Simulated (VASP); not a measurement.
Calculation: optB86b-vdW, VASP's PBE PAW potentials (set 64) (plane waves; VASP).

VASP input:

File KPOINTS:
```
k-points along high-symmetry lines
15
Line-mode
Reciprocal
  0.000000   0.000000   0.000000 ! GAMMA
  0.000000   0.500000   0.000000 ! X

  0.000000   0.500000   0.000000 ! X
  0.500000   0.500000   0.000000 ! M

  0.500000   0.500000   0.000000 ! M
  0.000000   0.000000   0.000000 ! GAMMA

  0.000000   0.000000   0.000000 ! GAMMA
  0.500000   0.500000   0.500000 ! R

  0.500000   0.500000   0.500000 ! R
  0.000000   0.500000   0.000000 ! X

  0.500000   0.500000   0.500000 ! R
  0.500000   0.500000   0.000000 ! M
```

**POSCAR**
```
Pt3Ti
3.9267730
  1.0000000100   0.0000000000   0.0000000000
  0.0000000000   1.0000000100   0.0000000000
  0.0000000000   0.0000000000   1.0000000100
Ti Pt
1 3
Cartesian
  0.0000000000   0.0000000000   0.0000000000
  0.0000000000   0.5000000050   0.5000000050
  0.5000000050   0.0000000000   0.5000000050
  0.5000000050   0.5000000050   0.0000000000
```

**INCAR**
```
SYSTEM = Pt3Ti
PREC = Accurate; ENCUT = 520; LREAL = .FALSE.
LASPH = .TRUE.; ICHARG = 11
EDIFF = 1E-7; NELM = 100; ALGO = Normal
LMAXMIX = 6
ISMEAR = 0; SIGMA = 0.05
GGA = MK; LUSE_VDW = .TRUE.; AGGAC = 0.0
PARAM1 = 0.1234; PARAM2 = 1.0
LWAVE = .FALSE.; LCHARG = .FALSE.; LORBIT = 11
```

POTCAR, in this order: Ti_sv Pt (PBE.64 set). Program: vasp_std. Read from the step before: CHGCAR.

Output of the run:

### OSZICAR
```
       N       E                     dE             d eps       ncg     rms          rms(c)
DAV:   1     0.386271470158E+03    0.38627E+03   -0.21820E+04  4500   0.184E+03
DAV:   2     0.141656257364E+02   -0.37211E+03   -0.36469E+03  4963   0.450E+02
DAV:   3    -0.164987834997E+02   -0.30664E+02   -0.29346E+02  7089   0.107E+02
DAV:   4    -0.176247486015E+02   -0.11260E+01   -0.10757E+01  5390   0.197E+01
DAV:   5    -0.176656860243E+02   -0.40937E-01   -0.40557E-01  6498   0.368E+00
DAV:   6    -0.176665877590E+02   -0.90173E-03   -0.90054E-03  5880   0.474E-01
DAV:   7    -0.176666194759E+02   -0.31717E-04   -0.31700E-04  6605   0.640E-02
DAV:   8    -0.176666201480E+02   -0.67210E-06   -0.67261E-06  5693   0.745E-03
DAV:   9    -0.176666201887E+02   -0.40710E-07   -0.39672E-07  4266   0.105E-03
   1 F= -.17666620E+02 E0= -.17661774E+02  d E =-.969241E-02
```

**OUTCAR**
```
 val. band max:       11.3754003349   @ k =   0.0357   0.0357   0.0000

 cond. band min:      11.3935204722   @ k =   0.1429   0.5000   0.1429



 k-point     1 :       0.0000    0.0000    0.0000
  band No.  band energies     occupation
      1     -46.6905      2.00000
      2     -23.0157      2.00000
      3     -23.0157      2.00000
      4     -23.0157      2.00000
      5       1.3874      2.00000
      6       4.2016      2.00000
      7       4.5345      2.00000
      8       4.5345      2.00000
      9       4.8423      2.00000
     10       4.8423      2.00000
     11       4.8423      2.00000
     12       7.8454      2.00000
     13       7.8454      2.00000
     14       7.8454      2.00000
     15       9.7202      2.00000
     16       9.7202      2.00000
     17      10.8380      2.00000
     18      11.3943      0.69201
     19      11.3943      0.69201
     20      11.3943      0.69200
     21      12.6885      0.00000
     22      12.6885      0.00000
     23      13.0005      0.00000
     24      13.0005      0.00000
     25      13.0016      0.00000

 k-point     2 :       0.0000    0.0357    0.0000
  band No.  band energies     occupation
      1     -46.6905      2.00000
      2     -23.0160      2.00000
      3     -23.0158      2.00000
      4     -23.0158      2.00000
      5       1.4041      2.00000
      6       4.2122      2.00000
      7       4.5406      2.00000
      8       4.5485      2.00000
      9       4.8484      2.00000
     10       4.8525      2.00000
     11       4.8525      2.00000
     12       7.8352      2.00000
     13       7.8506      2.00000
     14       7.8506      2.00000
     15       9.7060      2.00000
     16       9.7225      2.00000
     17      10.8231      2.00000
     18      11.3077      1.96009
     19      11.3077      1.96009
     20      11.3943      0.69112
     21      12.6307      0.00000
     22      12.6805      0.00000
     23      12.8918      0.00000
     24      12.8918      0.00000
...
```

The density is held fixed in this step, so its total energy and stress have no physical meaning. Unless said otherwise, spin-orbit coupling is left out, though it shifts the bands of the heavy elements here.

The compound is Pt3Ti in the L1_2 structure. It is a metal: the "val. band max" and "cond. band min" in the output are only the nearest sampled levels below and above this run's Fermi level, not the edges of a gap. That Fermi level and the occupations come from filling the k-points of the path alone; the crystal's Fermi level has to be taken from the self-consistent run on a full mesh. It was relaxed first.
